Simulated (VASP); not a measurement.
Level of theory: modified Becke-Johnson potential (mBJ), VASP's PBE PAW potentials (set 64) (plane waves; VASP).

A VASP calculation is set up with these files.

POSCAR:
```
GaP
1
    5.3643637791     0.0000000000     0.0000000000
    0.0000000000     3.8085410755     0.0000000000
    0.0000000000     0.0000000000     3.8700386334
Ga P
2 2
Direct
  0.0011866434   0.0000000000   0.0000000000
  0.5011866434   0.5000000000   0.5000000000
  0.2488133566   0.0000000000   0.5000000000
  0.7488133566   0.5000000000   0.0000000000
```

INCAR:
```
SYSTEM = GaP
PREC = Accurate
ENCUT = 400
EDIFF = 1E-6
NELM = 200
ALGO = Normal
LREAL = .FALSE.
LASPH = .TRUE.
ISMEAR = 0
SIGMA = 0.05
METAGGA = MBJ
LMIXTAU = .TRUE.
LMAXMIX = 4
LWAVE = .FALSE.
LCHARG = .FALSE.
LORBIT = 11
ISIF = 0
```

**KPOINTS**
```
K-points
0
gamma
4 6 6
0 0 0
```

KPOINTS_OPT:
```
k-points along high-symmetry lines
15
Line-mode
Reciprocal
  0.000000   0.000000   0.000000 ! GAMMA
  0.500000   0.500000   0.000000 ! S

  0.000000   0.000000   0.000000 ! GAMMA
  0.000000   0.000000   0.500000 ! Z

  0.000000   0.000000   0.000000 ! GAMMA
  0.500000   0.000000   0.000000 ! X

  0.000000   0.000000   0.000000 ! GAMMA
  0.000000   0.500000   0.000000 ! Y

  0.000000   0.000000   0.000000 ! GAMMA
  0.500000   0.000000   0.500000 ! U

  0.000000   0.000000   0.000000 ! GAMMA
  0.000000   0.500000   0.500000 ! T

  0.500000   0.500000   0.000000 ! S
  0.500000   0.500000   0.500000 ! R

  0.000000   0.000000   0.500000 ! Z
  0.500000   0.500000   0.500000 ! R
```

POTCAR, in this order: Ga_d P (PBE.64 set). Program: vasp_std. Read from the step before: WAVECAR.

What VASP printed:

File OSZICAR:
```
       N       E                     dE             d eps       ncg     rms          rms(c)
DAV:   1     0.260920792528E+03    0.26092E+03   -0.48104E+00  2784   0.319E+01    0.196E+00
DAV:   2     0.260770060784E+03   -0.15073E+00   -0.29533E+00  2430   0.143E+01    0.478E+00
DAV:   3     0.260914867392E+03    0.14481E+00   -0.14800E-01  2434   0.360E+00    0.426E+00
DAV:   4     0.262128252148E+03    0.12134E+01   -0.17710E-01  2978   0.470E+00    0.243E+00
DAV:   5     0.262587860749E+03    0.45961E+00   -0.14202E-01  2142   0.280E+00    0.158E+00
DAV:   6     0.262937656263E+03    0.34980E+00   -0.29930E-02  2160   0.112E+00    0.793E-01
DAV:   7     0.263115848520E+03    0.17819E+00   -0.68711E-03  2322   0.665E-01    0.288E-01
DAV:   8     0.263114447528E+03   -0.14010E-02   -0.47606E-03  2166   0.476E-01    0.168E-01
DAV:   9     0.262999986311E+03   -0.11446E+00   -0.28252E-03  2282   0.510E-01    0.495E-02
DAV:  10     0.263001874187E+03    0.18879E-02   -0.14138E-04  2440   0.823E-02    0.523E-02
DAV:  11     0.263004687460E+03    0.28133E-02   -0.55970E-06  2254   0.161E-02    0.533E-02
DAV:  12     0.263005060620E+03    0.37316E-03   -0.16855E-06  1614   0.207E-02    0.606E-02
DAV:  13     0.262989630613E+03   -0.15430E-01   -0.32033E-04  3004   0.262E-01    0.219E-01
DAV:  14     0.262971248994E+03   -0.18382E-01   -0.31180E-04  2160   0.133E-01    0.209E-01
DAV:  15     0.262976185357E+03    0.49364E-02   -0.82046E-05  2472   0.856E-02    0.953E-02
DAV:  16     0.262978887780E+03    0.27024E-02   -0.22506E-05  2832   0.375E-02    0.268E-02
DAV:  17     0.262977596935E+03   -0.12908E-02   -0.21537E-06  1920   0.186E-02    0.320E-02
DAV:  18     0.262978482358E+03    0.88542E-03   -0.38807E-06  1920   0.198E-02    0.940E-03
DAV:  19     0.262978409813E+03   -0.72545E-04   -0.12282E-06  1386   0.146E-02    0.221E-03
DAV:  20     0.262978066989E+03   -0.34282E-03   -0.64957E-07  1134   0.811E-03    0.176E-03
DAV:  21     0.262977978317E+03   -0.88672E-04   -0.22212E-07  1140   0.518E-03    0.255E-03
DAV:  22     0.262977583639E+03   -0.39468E-03   -0.89115E-08  1122   0.361E-03    0.108E-03
DAV:  23     0.262977641647E+03    0.58008E-04   -0.43625E-08  1140   0.217E-03    0.879E-04
DAV:  24     0.262977538884E+03   -0.10276E-03   -0.14788E-08  1134   0.115E-03    0.417E-04
DAV:  25     0.262977647814E+03    0.10893E-03   -0.71444E-09  1134   0.109E-03    0.431E-04
DAV:  26     0.262977715894E+03    0.68080E-04   -0.32651E-09  1110   0.594E-04    0.118E-04
DAV:  27     0.262977716126E+03    0.23177E-06   -0.11419E-09  1134   0.328E-04
   1 F= 0.26297772E+03 E0= 0.26297772E+03  d E =-.781424E-13
       N       E                     dE             ncg
       N       E                     dE             ncg
       N       E                     dE             ncg
```

File OUTCAR:
```
------------------------ aborting loop because EDIFF is reached ----------------------------------------
  volume of cell :       79.07
      direct lattice vectors                 reciprocal lattice vectors
     5.364363779  0.000000000  0.000000000     0.186415396  0.000000000  0.000000000
     0.000000000  3.808541075  0.000000000     0.000000000  0.262567734  0.000000000
     0.000000000  0.000000000  3.870038633     0.000000000  0.000000000  0.258395353
  FREE ENERGIE OF THE ION-ELECTRON SYSTEM (eV)
  ---------------------------------------------------
  free  energy   TOTEN  =       262.9777161258 eV

  energy  without entropy=      262.9777161258  energy(sigma->0) =      262.97771613

     CMBJ =    1.0000

     CMBJA=   -0.0120

     CMBJB=    1.0230

     CMBJE=    0.5000

    CMBJ =    1.2197

 total charge

# of ion       s       p       d       tot
------------------------------------------
    1        0.745   0.733  10.028  11.507
    2        0.745   0.733  10.028  11.507
    3        0.993   1.599   0.000   2.592
    4        0.993   1.599   0.000   2.592
--------------------------------------------------
tot          3.476   4.664  20.057  28.197
```
(Selected blocks of OUTCAR.)

### OUTCAR
```
 val. band max:        4.8078692079   @ k =   0.0000   0.0000   0.0000

 cond. band min:       7.0244582426   @ k =   0.0000   0.0000   0.0000


 Fermi energy:         5.0422873025

 k-point     1 :       0.0000    0.0000    0.0000
  band No.  band energies     occupation
      1     -10.0251      2.00000
      2      -9.9023      2.00000
      3      -9.8984      2.00000
      4      -9.8968      2.00000
      5      -9.8361      2.00000
      6      -9.8290      2.00000
      7      -9.7829      2.00000
      8      -9.7471      2.00000
      9      -9.7442      2.00000
     10      -9.7216      2.00000
     11      -7.6692      2.00000
     12      -4.6649      2.00000
     13      -1.6484      2.00000
     14       1.9946      2.00000
     15       2.1929      2.00000
     16       4.6697      2.00000
     17       4.8031      2.00000
     18       4.8079      2.00000
     19       7.0245      0.00000
     20       7.3736      0.00000
     21       7.8903      0.00000
     22       9.2805      0.00000

 k-point     2 :       0.2500    0.0000    0.0000
  band No.  band energies     occupation
      1     -10.0103      2.00000
      2      -9.9213      2.00000
      3      -9.8930      2.00000
      4      -9.8887      2.00000
      5      -9.8462      2.00000
      6      -9.8396      2.00000
      7      -9.7769      2.00000
      8      -9.7513      2.00000
      9      -9.7408      2.00000
     10      -9.7249      2.00000
     11      -7.3913      2.00000
     12      -5.4609      2.00000
     13      -0.5564      2.00000
     14       2.2628      2.00000
     15       2.4573      2.00000
     16       3.5121      2.00000
     17       4.0519      2.00000
     18       4.2084      2.00000
     19       7.0701      0.00000
     20       8.0523      0.00000
     21       8.5639      0.00000
     22       9.2226      0.00000

 k-point     3 :       0.5000    0.0000    0.0000
  band No.  band energies     occupation
      1      -9.9703      2.00000
...
```

mBJ is a potential without an energy functional, so only the levels count.

The compound is GaP in the zinc blende structure. This cell is a periodic crystal strained like a (110) film, without surfaces: it is shorter along a and b, by unequal fractions, and longer along c than the cubic crystal. The four-atom cell folds an X point of the primitive zone onto Γ, so band edges that both stand at Γ don't mean a direct gap. The printed conduction band minimum is that of the mesh; along Γ–X the band falls slightly lower, to 7.004 eV.
